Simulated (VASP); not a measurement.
All values below come from PBE GGA with D3 dispersion (Becke-Johnson damping), VASP's PBE PAW potentials (set 64) (plane waves; VASP).

VASP input:

**POSCAR**
```
SnO
1.0
  3.8289220535   0.0000000000   0.0000000000
  0.0000000000   3.8289220535   0.0000000000
  0.0000000000   0.0000000000   4.6868946197
Sn O
2 2
Direct
  0.5000000000   0.0000000000   0.7501531760
  0.0000000000   0.5000000000   0.2498468240
  0.5000000000   0.5000000000   0.0000000000
  0.0000000000   0.0000000000   0.0000000000
```

**INCAR**
```
SYSTEM = SnO
PREC = Accurate
ENCUT = 520
EDIFF = 1E-6
NELM = 100
ALGO = Normal
LREAL = .FALSE.
LASPH = .TRUE.
ISMEAR = 1
SIGMA = 0.1
GGA = PE
IVDW = 12
LMAXMIX = 4
LWAVE = .FALSE.
LCHARG = .FALSE.
IBRION = 2
ISIF = 3
NSW = 60
EDIFFG = -0.02
```

### KPOINTS
```
kpoints
0
G
 7 7 6
```

POTCAR, in this order: Sn_d O (PBE.64 set). Program: vasp_std.

The run wrote:

**OSZICAR**
```
...
DAV:   9    -0.226629962128E+02    0.19205E-01   -0.15363E-01  3056   0.370E+00    0.261E-01
DAV:  10    -0.226652459601E+02   -0.22497E-02   -0.21925E-02  2856   0.129E+00    0.236E-01
DAV:  11    -0.226639812230E+02    0.12647E-02   -0.80342E-03  2976   0.813E-01    0.251E-02
DAV:  12    -0.226640715830E+02   -0.90360E-04   -0.81685E-04  2032   0.178E-01    0.469E-02
DAV:  13    -0.226640594698E+02    0.12113E-04   -0.46458E-05  3000   0.770E-02    0.213E-02
DAV:  14    -0.226640535610E+02    0.59088E-05   -0.38409E-05  2512   0.488E-02    0.460E-03
DAV:  15    -0.226640537123E+02   -0.15131E-06   -0.24871E-06  1904   0.117E-02
   1 F= -.23622739E+02 E0= -.23622694E+02  d E =-.236227E+02
       N       E                     dE             d eps       ncg     rms          rms(c)
DAV:   1    -0.226665079891E+02   -0.24544E-02   -0.76418E-01  2296   0.558E+00    0.265E-01
DAV:   2    -0.226680398060E+02   -0.15318E-02   -0.24901E-02  2616   0.131E+00    0.117E-01
DAV:   3    -0.226677330857E+02    0.30672E-03   -0.12407E-03  2576   0.485E-01    0.632E-02
DAV:   4    -0.226676743399E+02    0.58746E-04   -0.33450E-04  2896   0.270E-01    0.192E-02
DAV:   5    -0.226676737397E+02    0.60016E-06   -0.51595E-05  2232   0.773E-02    0.848E-03
DAV:   6    -0.226676725007E+02    0.12390E-05   -0.16745E-06  1480   0.149E-02    0.186E-03
DAV:   7    -0.226676726631E+02   -0.16239E-06   -0.52721E-07  1104   0.100E-02
   2 F= -.23624857E+02 E0= -.23624937E+02  d E =-.211715E-02
       N       E                     dE             d eps       ncg     rms          rms(c)
DAV:   1    -0.226681989677E+02   -0.52647E-03   -0.87052E-02  2296   0.187E+00    0.879E-02
DAV:   2    -0.226683790841E+02   -0.18012E-03   -0.28508E-03  2728   0.443E-01    0.410E-02
DAV:   3    -0.226683411945E+02    0.37890E-04   -0.10665E-04  2512   0.163E-01    0.212E-02
DAV:   4    -0.226683335108E+02    0.76837E-05   -0.37438E-05  2904   0.942E-02    0.587E-03
DAV:   5    -0.226683328110E+02    0.69977E-06   -0.70783E-06  2000   0.299E-02
   3 F= -.23625009E+02 E0= -.23625125E+02  d E =-.226931E-02
       N       E                     dE             d eps       ncg     rms          rms(c)
DAV:   1    -0.226999989817E+02   -0.31665E-01   -0.76870E-01  2408   0.123E+01    0.100E+00
DAV:   2    -0.226810879746E+02    0.18911E-01   -0.99741E-02  2512   0.330E+00    0.329E-01
DAV:   3    -0.226779079034E+02    0.31801E-02   -0.89145E-03  2432   0.182E+00    0.141E-01
DAV:   4    -0.226773092587E+02    0.59864E-03   -0.25676E-03  2872   0.826E-01    0.446E-02
DAV:   5    -0.226772684135E+02    0.40845E-04   -0.53938E-04  2656   0.226E-01    0.226E-02
DAV:   6    -0.226772520988E+02    0.16315E-04   -0.41580E-05  3008   0.650E-02    0.937E-03
DAV:   7    -0.226772512504E+02    0.84838E-06   -0.52913E-06  2744   0.249E-02
   4 F= -.23626203E+02 E0= -.23626346E+02  d E =-.119437E-02
       N       E                     dE             d eps       ncg     rms          rms(c)
DAV:   1    -0.226961931575E+02   -0.18941E-01   -0.44885E-01  2408   0.935E+00    0.769E-01
DAV:   2    -0.226851556140E+02    0.11038E-01   -0.58513E-02  2512   0.252E+00    0.252E-01
DAV:   3    -0.226833008416E+02    0.18548E-02   -0.52265E-03  2440   0.139E+00    0.109E-01
DAV:   4    -0.226829440591E+02    0.35678E-03   -0.15088E-03  2872   0.631E-01    0.343E-02
DAV:   5    -0.226829173302E+02    0.26729E-04   -0.31762E-04  2664   0.173E-01    0.173E-02
DAV:   6    -0.226829069521E+02    0.10378E-04   -0.24441E-05  2976   0.493E-02    0.726E-03
DAV:   7    -0.226829062039E+02    0.74823E-06   -0.25742E-06  1624   0.191E-02
   5 F= -.23625999E+02 E0= -.23626100E+02  d E =-.990429E-03
       N       E                     dE             d eps       ncg     rms          rms(c)
DAV:   1    -0.226842819339E+02   -0.13750E-02   -0.15115E-01  2400   0.536E+00    0.450E-01
DAV:   2    -0.226804823260E+02    0.37996E-02   -0.19937E-02  2552   0.146E+00    0.148E-01
DAV:   3    -0.226798438181E+02    0.63851E-03   -0.17538E-03  2432   0.826E-01    0.635E-02
DAV:   4    -0.226797336927E+02    0.11013E-03   -0.51679E-04  2880   0.371E-01    0.203E-02
DAV:   5    -0.226797352328E+02   -0.15401E-05   -0.11362E-04  2648   0.104E-01    0.105E-02
DAV:   6    -0.226797348408E+02    0.39196E-06   -0.87930E-06  2360   0.301E-02
   6 F= -.23626250E+02 E0= -.23626374E+02  d E =-.124113E-02
       N       E                     dE             d eps       ncg     rms          rms(c)
DAV:   1    -0.226792976577E+02    0.43758E-03   -0.41356E-03  2408   0.884E-01    0.734E-02
DAV:   2    -0.226791934894E+02    0.10417E-03   -0.52751E-04  2560   0.243E-01    0.240E-02
DAV:   3    -0.226791760790E+02    0.17410E-04   -0.47494E-05  2416   0.136E-01    0.102E-02
DAV:   4    -0.226791742158E+02    0.18632E-05   -0.13978E-05  2872   0.597E-02    0.335E-03
DAV:   5    -0.226791751285E+02   -0.91269E-06   -0.24399E-06  1344   0.170E-02
   7 F= -.23626253E+02 E0= -.23626382E+02  d E =-.124462E-02
       N       E                     dE             d eps       ncg     rms          rms(c)
DAV:   1    -0.226819792117E+02   -0.28050E-02   -0.55921E-02  2240   0.234E+00    0.228E-01
DAV:   2    -0.226809935523E+02    0.98566E-03   -0.38626E-03  2416   0.670E-01    0.112E-01
DAV:   3    -0.226807364528E+02    0.25710E-03   -0.44630E-04  2448   0.375E-01    0.502E-02
DAV:   4    -0.226806768836E+02    0.59569E-04   -0.11897E-04  2920   0.161E-01    0.119E-02
DAV:   5    -0.226806748134E+02    0.20701E-05   -0.36141E-05  2560   0.718E-02    0.584E-03
DAV:   6    -0.226806740803E+02    0.73309E-06   -0.58148E-06  1984   0.209E-02
   8 F= -.23626619E+02 E0= -.23626750E+02  d E =-.365400E-03
       N       E                     dE             d eps       ncg     rms          rms(c)
DAV:   1    -0.226961874321E+02   -0.15513E-01   -0.50086E-01  2224   0.701E+00    0.677E-01
DAV:   2    -0.226874251389E+02    0.87623E-02   -0.34238E-02  2416   0.195E+00    0.334E-01
DAV:   3    -0.226851078009E+02    0.23173E-02   -0.38218E-03  2424   0.109E+00    0.149E-01
DAV:   4    -0.226846006964E+02    0.50710E-03   -0.10424E-03  2944   0.477E-01    0.346E-02
DAV:   5    -0.226845940427E+02    0.66537E-05   -0.30928E-04  2624   0.213E-01    0.173E-02
DAV:   6    -0.226845897173E+02    0.43255E-05   -0.52684E-05  2440   0.617E-02    0.635E-03
DAV:   7    -0.226845897922E+02   -0.74891E-07   -0.60844E-06  2064   0.199E-02
   9 F= -.23627168E+02 E0= -.23627306E+02  d E =-.914182E-03
       N       E                     dE             d eps       ncg     rms          rms(c)
DAV:   1    -0.226838271622E+02    0.76256E-03   -0.17260E-01  2424   0.377E+00    0.248E-01
DAV:   2    -0.226835960247E+02    0.23114E-03   -0.80822E-03  2376   0.893E-01    0.122E-01
DAV:   3    -0.226832958839E+02    0.30014E-03   -0.77672E-04  2664   0.491E-01    0.474E-02
DAV:   4    -0.226832670189E+02    0.28865E-04   -0.15882E-04  2944   0.139E-01    0.165E-02
DAV:   5    -0.226832684211E+02   -0.14021E-05   -0.20190E-05  2416   0.640E-02    0.501E-03
DAV:   6    -0.226832683982E+02    0.22825E-07   -0.21156E-06  1216   0.173E-02
  10 F= -.23627198E+02 E0= -.23627333E+02  d E =-.301627E-04
       N       E                     dE             d eps       ncg     rms          rms(c)
DAV:   1    -0.226841272486E+02   -0.85883E-03   -0.36880E-02  2496   0.176E+00    0.113E-01
DAV:   2    -0.226840575821E+02    0.69666E-04   -0.15276E-03  2408   0.410E-01    0.560E-02
DAV:   3    -0.226839927282E+02    0.64854E-04   -0.16051E-04  2648   0.226E-01    0.205E-02
DAV:   4    -0.226839848857E+02    0.78424E-05   -0.33482E-05  2872   0.601E-02    0.731E-03
DAV:   5    -0.226839833174E+02    0.15683E-05   -0.38519E-06  1824   0.290E-02    0.214E-03
DAV:   6    -0.226839832637E+02    0.53677E-07   -0.41354E-07   968   0.839E-03
  11 F= -.23627290E+02 E0= -.23627427E+02  d E =-.122066E-03
```

OUTCAR:
```
------------------------ aborting loop because EDIFF is reached ----------------------------------------
 Edisp (eV)   -0.94331
  FORCE on cell =-STRESS in cart. coord.  units (eV):
  Direction    XX          YY          ZZ          XY          YZ          ZX
  --------------------------------------------------------------------------------------
  Total       0.03847     0.03847     0.03794     0.00000     0.00000     0.00000
  in kB       0.88326     0.88326     0.87101     0.00000     0.00000     0.00000
  external pressure =        0.88 kB  Pullay stress =        0.00 kB
  volume of cell :       69.79
      direct lattice vectors                 reciprocal lattice vectors
     3.838339322  0.000000000  0.000000000     0.260529337  0.000000000  0.000000000
     0.000000000  3.838339322 -0.000000000     0.000000000  0.260529337 -0.000000000
     0.000000000  0.000000000  4.737092950     0.000000000  0.000000000  0.211099932
 POSITION                                       TOTAL-FORCE (eV/Angst)
 -----------------------------------------------------------------------------------
      1.91917      0.00000      3.57615        -0.000000      0.000000      0.007355
      0.00000      1.91917      1.16094         0.000000     -0.000000     -0.007355
      1.91917      1.91917      0.00000         0.000000     -0.000000      0.000000
      0.00000      0.00000      0.00000         0.000000      0.000000      0.000000
 -----------------------------------------------------------------------------------
    total drift:                                0.000000      0.000000     -0.000000
  FREE ENERGIE OF THE ION-ELECTRON SYSTEM (eV)
  ---------------------------------------------------
  free  energy   TOTEN  =       -23.6272896404 eV

  energy  without entropy=      -23.6277007293  energy(sigma->0) =      -23.62742667

 reached required accuracy - stopping structural energy minimisation
```
(Selected blocks of OUTCAR.)

File CONTCAR:
```
SnO
   1.00000000000000
     3.8383393218362123    0.0000000000000000    0.0000000000000000
     0.0000000000000000    3.8383393218362123   -0.0000000000000000
     0.0000000000000000    0.0000000000000000    4.7370929498839471
  Sn              O
     2     2
Direct
     0.5000000000000000    0.0000000000000000    0.7549254302158861
     0.0000000000000000    0.5000000000000000    0.2450745697841141
     0.5000000000000000    0.5000000000000000    0.0000000000000000
     0.0000000000000000    0.0000000000000000    0.0000000000000000
```

### OUTCAR
```
 val. band max:        7.1282591788   @ k =   0.0000   0.0000   0.0000

 cond. band min:       7.3320730404   @ k =   0.4286   0.4286   0.0000


 Fermi energy:         7.1918910959

 k-point     1 :       0.0000    0.0000    0.0000
  band No.  band energies     occupation
      1     -14.7881      2.00000
      2     -14.4013      2.00000
      3     -14.4013      2.00000
      4     -14.3910      2.00000
      5     -14.3628      2.00000
      6     -14.3536      2.00000
      7     -14.3037      2.00000
      8     -14.2968      2.00000
      9     -14.2766      2.00000
     10     -14.2766      2.00000
     11     -12.8432      2.00000
     12     -10.3374      2.00000
     13      -0.2474      2.00000
     14       0.3536      2.00000
     15       1.0578      2.00000
     16       1.0578      2.00000
     17       3.8067      2.00000
     18       4.1020      2.00000
     19       4.1020      2.00000
     20       7.1283      1.87129
     21       9.3209      0.00000
     22      11.6230      0.00000
     23      11.6230      0.00000
     24      11.8918      0.00000

 k-point     2 :       0.1429    0.0000    0.0000
  band No.  band energies     occupation
      1     -14.7764      2.00000
      2     -14.3977      2.00000
      3     -14.3956      2.00000
      4     -14.3928      2.00000
      5     -14.3633      2.00000
      6     -14.3469      2.00000
      7     -14.3465      2.00000
      8     -14.3086      2.00000
      9     -14.2818      2.00000
     10     -14.2791      2.00000
     11     -12.6850      2.00000
     12     -10.4353      2.00000
     13      -0.3556      2.00000
     14       0.3929      2.00000
     15       1.1841      2.00000
     16       1.1893      2.00000
     17       3.5204      2.00000
     18       3.9250      2.00000
     19       3.9325      2.00000
     20       7.0920      2.05008
     21       9.8829      0.00000
     22      10.4274      0.00000
     23      11.7515      0.00000
     24      12.3529      0.00000
...
```

Unless said otherwise, spin-orbit coupling is left out, though it shifts the bands of the heavy elements here.

The compound is SnO in the litharge structure. This run relaxes it. Symmetry was kept, so distortions that lower it aren't found. The start is the result of an earlier pass. The band edges are those on the 7×7×6 mesh, which misses the zone corner M (½, ½, 0), where the conduction band has its minimum, so the gap between them is too wide.
